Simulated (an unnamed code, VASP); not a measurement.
# Si100C (amorphous Si): VASP beside the unnamed code, part 2 of 2

Aim: how closely do two programs agree when they are given the same cell, functional and k mesh? Of the first pair: The structure shown is the start of the unnamed-code relaxation below; VASP solves that cell, so the two are compared at the walk's first step.

VASP 6.6.1 and the unnamed code.

So far. Step 3 (VASP: single point, PBE, start cell, pair 1): The run ends at a pressure of -0.55 GPa, with forces up to 2.3 eV/Å.

### 6. VASP: single point, PBE, relaxed atoms in a fixed cell, pair 2

Level of this step: PBE; plane waves and PAW (Si, C) (VASP).

The same cell, functional, mesh and smearing now go to VASP, with its own data sets.

INCAR reads:

```
SYSTEM = Si100C
PREC = Accurate
ENCUT = 520
EDIFF = 1E-06
NELM = 120
ISMEAR = -1
SIGMA = 0.025
LREAL = Auto
ALGO = Normal
GGA = PE
NBANDS = 272
LORBIT = 11
LWAVE = .FALSE.
LCHARG = .FALSE.
ISIF = 2
LASPH = .TRUE.
GGA_COMPAT = .FALSE.
EFERMI = MIDGAP
NCORE = 2
```

POSCAR reads:

```
Si100C
1.0
   12.6245000000      0.0000000000      0.0000000000
    0.0000000000     12.6245000000      0.0000000000
    0.0000000000      0.0000000000     12.6245000000
Si C
100 1
Direct
    0.0765200000      0.9439800000      0.1635100000
    0.4493200000      0.9905200000      0.0783900000
    0.6860700000      0.3451200000      0.9397500000
[... 2 atom lines left out ...]
    0.8354100000      0.5692900000      0.4599100000
[... 1 atom line left out ...]
    0.7870300000      0.4669900000      0.3086000000
[... 2 atom lines left out ...]
    0.6546400000      0.6419500000      0.9008200000
[... 2 atom lines left out ...]
    0.8868700000      0.3134400000      0.2666300000
    0.3186200000      0.4131700000      0.2037100000
[... 5 atom lines left out ...]
    0.9037300000      0.0018500000      0.0762200000
[... 1 atom line left out ...]
    0.8864700000      0.3910100000      0.7149700000
[... 2 atom lines left out ...]
    0.6048000000      0.4274500000      0.3117100000
[... 4 atom lines left out ...]
    0.6371000000      0.1045700000      0.2608300000
[... 2 atom lines left out ...]
    0.0674000000      0.1219100000      0.3205400000
    0.2577100000      0.4733900000      0.9140500000
[... 1 atom line left out ...]
    0.1925800000      0.1874600000      0.0121000000
    0.7002500000      0.3764300000      0.7558700000
[... 1 atom line left out ...]
    0.9010600000      0.1914900000      0.0227600000
[... 4 atom lines left out ...]
    0.9917700000      0.5896400000      0.1251100000
    0.0234800000      0.4141200000      0.0540700000
[... 5 atom lines left out ...]
    0.2294700000      0.5103300000      0.3365900000
    0.8083100000      0.5780300000      0.1611000000
    0.4925600000      0.4886900000      0.1673000000
    0.4663600000      0.2038900000      0.0927600000
[... 2 atom lines left out ...]
    0.0067600000      0.9953700000      0.8523100000
    0.7661000000      0.0831400000      0.4904900000
[... 1 atom line left out ...]
    0.1849600000      0.0931500000      0.1739300000
[... 2 atom lines left out ...]
    0.0437000000      0.1727000000      0.8988300000
    0.6773900000      0.0847600000      0.7858200000
    0.9197900000      0.0061200000      0.2673500000
    0.9743500000      0.4633400000      0.8721000000
    0.0861700000      0.6329700000      0.2815500000
    0.8067900000      0.1455100000      0.3162100000
[... 2 atom lines left out ...]
    0.8166000000      0.4308000000      0.0386300000
[... 2 atom lines left out ...]
    0.1673400000      0.3878000000      0.4637800000
[... 3 atom lines left out ...]
    0.0181700000      0.2825800000      0.4136900000
    0.5565300000      0.2487900000      0.3480100000
[... 1 atom line left out ...]
    0.1100200000      0.2565800000      0.7423900000
[... 1 atom line left out ...]
    0.2063800000      0.3692100000      0.0583200000
[... 1 atom line left out ...]
    0.1415100000      0.4357700000      0.7754000000
[... 5 atom lines left out ...]
    0.5240400000      0.3733400000      0.0249800000
    0.7229600000      0.1636700000      0.9521900000
    0.0403200000      0.6429400000      0.8299100000
[... 1 atom line left out ...]
    0.9828600000      0.7208300000      0.9854400000
[... 1 atom line left out ...]
    0.6172000000      0.0773600000      0.0800900000
    0.7474100000      0.8838800000      0.0528400000
[... 1 atom line left out ...]
    0.9090000000      0.3232100000      0.1087000000
```

KPOINTS reads:

```
Automatic mesh
0
Gamma
1 1 1
0 0 0
```

PAW data sets: Si and C (PBE family, release 64).

The run is started by

```console
mpirun -np 8 vasp_gam
```

Numbers of over 12 decimals in the logs are rounded to 6 here.

Log:

```text
[... set-up lines as in an earlier step ...]
 entering main loop
       N       E                     dE             d eps       ncg     rms          rms(c)
DAV:   1     0.195339750392E+04    0.19534E+04   -0.17695E+05   544   0.132E+03
DAV:   2    -0.289463923857E+03   -0.22429E+04   -0.21152E+04   688   0.215E+02
DAV:   3    -0.529196558525E+03   -0.23973E+03   -0.23287E+03   680   0.620E+01
DAV:   4    -0.537817449284E+03   -0.86209E+01   -0.85126E+01   656   0.136E+01
[...]
DAV:  17    -0.527772343226E+03   -0.11107E-04   -0.12714E-05   576   0.576E-03    0.476E-03
DAV:  18    -0.527772345789E+03   -0.25632E-05   -0.47641E-06   624   0.301E-03    0.263E-03
DAV:  19    -0.527772346195E+03   -0.40605E-06   -0.88493E-07   384   0.188E-03
   1 F= -.52777235E+03 E0= -.52775763E+03  d E =-.294334E-01
```

From OUTCAR (step 6):

```text
  FREE ENERGIE OF THE ION-ELECTRON SYSTEM (eV)
  ---------------------------------------------------
  free  energy   TOTEN  =      -527.7723461953 eV

  energy  without entropy=     -527.7429127569  energy(sigma->0) =     -527.75762948
```

The run ends at a pressure of -0.74 GPa, with forces up to 0.055 eV/Å.

### 7. Differences

The two programs side by side:

```csv
quantity,unnamed code,VASP,difference
gap on the k mesh (eV),0.118,0.118,0.000
```

The largest component of a force difference here is 8 meV/Å. A gap on the mesh is an upper bound, since the band edges may lie between its points.

### 8. The unnamed code: relaxation, PBE

The two programs are compared at the cell with which this relaxation starts, whose forces are those of its first step.

The structure compared here is the start of the unnamed-code relaxation; VASP solves that cell, so the two are compared at the walk's first step.

input.yaml reads:

```yaml
crystal:
  lattice:
    - [12.6245, 0.0, 0.0]
    - [0.0, 12.6245, 0.0]
    - [0.0, 0.0, 12.6245]
  atoms:
    - { symbol: Si, position: [0.07713, 0.94546, 0.16477] }
    - { symbol: Si, position: [0.44961, 0.99135, 0.0776] }
    - { symbol: Si, position: [0.68662, 0.34549, 0.93561] }
[... 2 atom lines left out ...]
    - { symbol: Si, position: [0.83419, 0.57415, 0.46207] }
[... 1 atom line left out ...]
    - { symbol: Si, position: [0.78571, 0.47064, 0.31411] }
[... 1 atom line left out ...]
    - { symbol: Si, position: [0.84828, 0.84108, 0.33061] }
    - { symbol: Si, position: [0.65562, 0.63772, 0.90201] }
    - { symbol: Si, position: [0.80229, 0.80518, 0.73483] }
    - { symbol: Si, position: [0.37541, 0.5923, 0.42333] }
    - { symbol: Si, position: [0.88269, 0.31163, 0.30528] }
[... 1 atom line left out ...]
    - { symbol: Si, position: [0.46661, 0.38119, 0.59098] }
    - { symbol: Si, position: [0.95114, 0.70705, 0.6789] }
    - { symbol: Si, position: [0.66561, 0.78901, 0.60269] }
[... 3 atom lines left out ...]
    - { symbol: Si, position: [0.64168, 0.54989, 0.73216] }
    - { symbol: Si, position: [0.88744, 0.39211, 0.71557] }
    - { symbol: Si, position: [0.80307, 0.75141, 0.92041] }
    - { symbol: Si, position: [0.94403, 0.5353, 0.60521] }
    - { symbol: Si, position: [0.60451, 0.42835, 0.31173] }
[... 1 atom line left out ...]
    - { symbol: Si, position: [0.04358, 0.79336, 0.54118] }
[... 2 atom lines left out ...]
    - { symbol: Si, position: [0.63717, 0.105, 0.26055] }
[... 1 atom line left out ...]
    - { symbol: Si, position: [0.90389, 0.31862, 0.11743] }
[... 2 atom lines left out ...]
    - { symbol: Si, position: [0.26261, 0.47379, 0.90837] }
[... 1 atom line left out ...]
    - { symbol: Si, position: [0.1922, 0.18952, 0.01257] }
    - { symbol: Si, position: [0.70013, 0.37467, 0.75187] }
[... 1 atom line left out ...]
    - { symbol: Si, position: [0.89609, 0.16549, 0.00879] }
[... 1 atom line left out ...]
    - { symbol: Si, position: [0.38741, 0.24642, 0.26297] }
[... 4 atom lines left out ...]
    - { symbol: Si, position: [0.30809, 0.72956, 0.11661] }
    - { symbol: Si, position: [0.1346, 0.5127, 0.60182] }
    - { symbol: Si, position: [0.37429, 0.67851, 0.73853] }
    - { symbol: Si, position: [0.39723, 0.72918, 0.30115] }
[... 1 atom line left out ...]
    - { symbol: Si, position: [0.22897, 0.51023, 0.33493] }
    - { symbol: Si, position: [0.80862, 0.57794, 0.16259] }
[... 2 atom lines left out ...]
    - { symbol: Si, position: [0.28596, 0.01222, 0.7234] }
[... 2 atom lines left out ...]
    - { symbol: Si, position: [0.76256, 0.07776, 0.49816] }
[... 1 atom line left out ...]
    - { symbol: Si, position: [0.18453, 0.09571, 0.17442] }
[... 4 atom lines left out ...]
    - { symbol: Si, position: [0.91737, 0.00843, 0.26683] }
[... 2 atom lines left out ...]
    - { symbol: Si, position: [0.80291, 0.14176, 0.32785] }
    - { symbol: Si, position: [0.28239, 0.63202, 0.57863] }
[... 6 atom lines left out ...]
    - { symbol: Si, position: [0.05243, 0.9777, 0.55922] }
[... 1 atom line left out ...]
    - { symbol: Si, position: [0.02233, 0.27799, 0.42918] }
[... 2 atom lines left out ...]
    - { symbol: Si, position: [0.11152, 0.25693, 0.74459] }
[... 5 atom lines left out ...]
    - { symbol: Si, position: [0.06626, 0.88823, 0.99151] }
[... 1 atom line left out ...]
    - { symbol: Si, position: [0.27662, 0.19528, 0.69208] }
[... 2 atom lines left out ...]
    - { symbol: Si, position: [0.7177, 0.16139, 0.94552] }
    - { symbol: Si, position: [0.04207, 0.64626, 0.82934] }
[... 4 atom lines left out ...]
    - { symbol: Si, position: [0.74496, 0.87884, 0.05346] }
    - { symbol: Si, position: [0.95583, 0.70607, 0.39963] }
kpoints:
  mp_grid: { grid: [1, 1, 1] }
hamiltonian:
  xc: pbe
  pseudopotentials: { kind: paw, paw: { folder: soft_1 } }
scf:
  occupations: { method: fermi_dirac, width: 0.025 }
output:
  forces: true
  eigenvalues: true
relax:
  f_tol: 0.05
  max_steps: 90
```

The run is started by

```console
dft run input.yaml --threads 4 --pin off --max-ram 8192MiB --backend cpu --events-out ev --progress --plain --runs-dir out
```

Log:

```text
[...]
Crystal: 101 atoms, lattice volume = 2012.068 Å³
Basis set: ecut = 420 eV, 39223 PW (Γ), exchange–correlation on 180×180×180 points (8 copies of the dense FFT grid, shifted against one another)
Bands: 303, of which v1, the nominal top of the filled ones, is band 202 counted from 1 (201 counted from 0)
Symmetry: 1 space group operations
[...]
k-points: 1
[...]
SCF iter   1: F=—  HF=-63815.497202 eV  |F-HF|=—  |Δ(HF+E_count)|=         —  Δρ=4.20e-2  dr2=4.60e1  ethr=3.10e-3  ⟨swp⟩=6.0  Hψ=1430  notcnv=0  defer=70
[...]
- { symbol: Si, position: [0.128547, 0.923169, 0.722531] }
    - { symbol: Si, position: [0.259070, 0.831435, 0.950875] }
    - { symbol: Si, position: [0.809284, 0.577369, 0.481055] }
    - { symbol: Si, position: [0.363037, 0.146318, 0.947148] }
    - { symbol: Si, position: [0.783365, 0.475017, 0.324018] }
[...]
- { symbol: C, position: [0.669520, 0.606937, 0.558631] }
[...]
- { symbol: Si, position: [0.265810, 0.865773, 0.345371] }
    - { symbol: Si, position: [0.619142, 0.081549, 0.078738] }
    - { symbol: Si, position: [0.746011, 0.876583, 0.051098] }
    - { symbol: Si, position: [0.944884, 0.701853, 0.407384] }
```

Wall time 75 s (4 threads of Arm Neoverse V2, shared host); peak memory 2.1 GiB.

### 9. VASP: single point, PBE, start cell, pair 3

The same cell, functional, mesh and smearing now go to VASP, with its own data sets.

INCAR is that of step 6.

POSCAR reads:

```
Si100C
1.0
   12.6245000000      0.0000000000      0.0000000000
    0.0000000000     12.6245000000      0.0000000000
    0.0000000000      0.0000000000     12.6245000000
Si C
100 1
Direct
    0.0771278070      0.9454631867      0.1647669215
    0.4496098855      0.9913501525      0.0776030734
    0.6866172918      0.3454869500      0.9356093311
[... 2 atom lines left out ...]
    0.8341874926      0.5741534318      0.4620697849
[... 1 atom line left out ...]
    0.7857103252      0.4706404214      0.3141114500
[... 1 atom line left out ...]
    0.8482791398      0.8410788546      0.3306111133
    0.6556220048      0.6377203058      0.9020080003
    0.8022891996      0.8051804032      0.7348330627
    0.3754128876      0.5923006852      0.4233276565
    0.8826884233      0.3116321438      0.3052794170
[... 1 atom line left out ...]
    0.4666085786      0.3811873738      0.5909778605
    0.9511426195      0.7070537447      0.6789021347
    0.6656105192      0.7890134263      0.6026931760
[... 3 atom lines left out ...]
    0.6416808586      0.5498910848      0.7321636500
    0.8874410868      0.3921105786      0.7155689334
    0.8030733890      0.7514119371      0.9204087291
    0.9440294665      0.5353004079      0.6052120876
    0.6045071092      0.4283496376      0.3117271971
[... 1 atom line left out ...]
    0.0435819240      0.7933621134      0.5411778684
[... 2 atom lines left out ...]
    0.5348013783      0.5044635431      0.4666402630
[... 1 atom line left out ...]
    0.7236326191      0.9000198028      0.4602637728
[... 2 atom lines left out ...]
    0.4274228682      0.4054021941      0.8709731078
[... 1 atom line left out ...]
    0.7001306982      0.3746683037      0.7518713612
    0.9735197434      0.2525486158      0.6173393006
[... 1 atom line left out ...]
    0.4608024080      0.5116321438      0.7272684067
[... 1 atom line left out ...]
    0.8415461998      0.9873024674      0.7623985108
[... 4 atom lines left out ...]
    0.1346033506      0.5127014931      0.6018218543
    0.3742880906      0.6785060794      0.7385322191
    0.3972276130      0.7291773932      0.3011525209
    0.7428967484      0.7561725217      0.1986296487
[... 1 atom line left out ...]
    0.8086181631      0.5779397204      0.1625886174
    0.4947285041      0.4882807240      0.1662481682
[... 2 atom lines left out ...]
    0.5781615113      0.2456176482      0.6809378589
[... 2 atom lines left out ...]
    0.5802922888      0.9489167888      0.3485365757
[... 1 atom line left out ...]
    0.4637411383      0.0272089984      0.4707830013
[... 4 atom lines left out ...]
    0.9751118856      0.4692700701      0.8718285873
[... 2 atom lines left out ...]
    0.2823874213      0.6320171096      0.5786288566
    0.5643629451      0.7921581053      0.2503307062
[... 6 atom lines left out ...]
    0.4960275654      0.8205711117      0.6817062062
[... 1 atom line left out ...]
    0.5564893659      0.2491900669      0.3470394867
[... 2 atom lines left out ...]
    0.5454235811      0.9443463107      0.8134025110
[... 5 atom lines left out ...]
    0.3670323577      0.9152124837      0.5878094182
[... 1 atom line left out ...]
    0.5929898214      0.1583429047      0.5165432294
[... 2 atom lines left out ...]
    0.0420689928      0.6462592578      0.8293397758
    0.6032476534      0.8213790645      0.9366390748
[... 4 atom lines left out ...]
    0.9558319141      0.7060715276      0.3996277080
    0.6715117430      0.6092201671      0.5546675116
```

KPOINTS is that of step 6.

The run is started by

```console
mpirun -np 8 vasp_gam
```

Log:

```text
[... set-up lines as in an earlier step ...]
 entering main loop
       N       E                     dE             d eps       ncg     rms          rms(c)
DAV:   1     0.195091579049E+04    0.19509E+04   -0.17696E+05   544   0.132E+03
DAV:   2    -0.282550923629E+03   -0.22335E+04   -0.20989E+04   680   0.215E+02
DAV:   3    -0.526028284017E+03   -0.24348E+03   -0.23668E+03   688   0.618E+01
DAV:   4    -0.534252739531E+03   -0.82245E+01   -0.81227E+01   656   0.130E+01
[...]
DAV:  17    -0.525252638934E+03   -0.36407E-05   -0.43405E-06   568   0.312E-03    0.245E-03
DAV:  18    -0.525252641634E+03   -0.26998E-05   -0.21019E-06   456   0.222E-03    0.174E-03
DAV:  19    -0.525252641626E+03    0.85311E-08   -0.31877E-07   416   0.975E-04
   1 F= -.52525264E+03 E0= -.52524921E+03  d E =-.685982E-02
```

OUTCAR, selected parts (step 9):

```text
  FREE ENERGIE OF THE ION-ELECTRON SYSTEM (eV)
  ---------------------------------------------------
  free  energy   TOTEN  =      -525.2526416255 eV

  energy  without entropy=     -525.2457818011  energy(sigma->0) =     -525.24921171
```

The run ends at a pressure of -0.53 GPa, with forces up to 2.4 eV/Å.

### 10. Side by side

Forces on 8 of the 101 atoms, those with the largest forces and the largest differences (eV/Å; atoms numbered as in POSCAR):

```
atom        unnamed x, y, z           VASP x, y, z
 Si6   -1.564, 0.329, 0.993   -1.557, 0.328, 0.988
Si18  0.094, -2.371, -0.489  0.094, -2.365, -0.488
Si22   0.168, 0.575, -1.883   0.164, 0.568, -1.878
Si25  -0.136, 0.018, -0.032  -0.138, 0.022, -0.030
Si31    1.143, 0.852, 0.797    1.139, 0.848, 0.793
Si78  0.005, -0.090, -0.054  0.004, -0.086, -0.054
Si88    0.032, 0.004, 0.010    0.024, 0.006, 0.017
C101    0.071, 0.349, 0.678    0.069, 0.348, 0.693
```

The forces differ by 2.7 meV/Å r.m.s., which is 1.1 % of the r.m.s. force of 0.234 eV/Å (both taken over all components).

### 11. What came out

| Item | Value |
| --- | --- |
| r.m.s. force difference (single point, PBE, start cell, pair 1) | 1.0 % of the r.m.s. force |
| difference in gap on the k mesh (single point, PBE, relaxed atoms in a fixed cell, pair 2) | 4.5e-4 eV |
| r.m.s. force difference (single point, PBE, start cell, pair 3) | 1.1 % of the r.m.s. force |

What this shows: The r.m.s. force difference is 1.1 % of the r.m.s. force (single point, PBE, start cell, pair 3), within the 3 % picked in this series as the mark of a large difference. 1 further pair of this series is not shown here. Such differences can come from data sets, numerical settings and the points named under the comparisons, not from the functional's error against experiment.

[Lines on the potential files, build, host, timing and source positions are cut from VASP's logs without a mark.]

[Logs are printed without paths, hosts, clocks, repeated set-up lines and the standing remarks that a program may print on its own settings, such as how far it seeks lower states.]

[Hosts, paths, dates, database ids (printed as entryN), source tags and the programs' standing remarks are cut or masked in the printed files.]

[VASP runs that did not converge can be left out without a line of their own.]
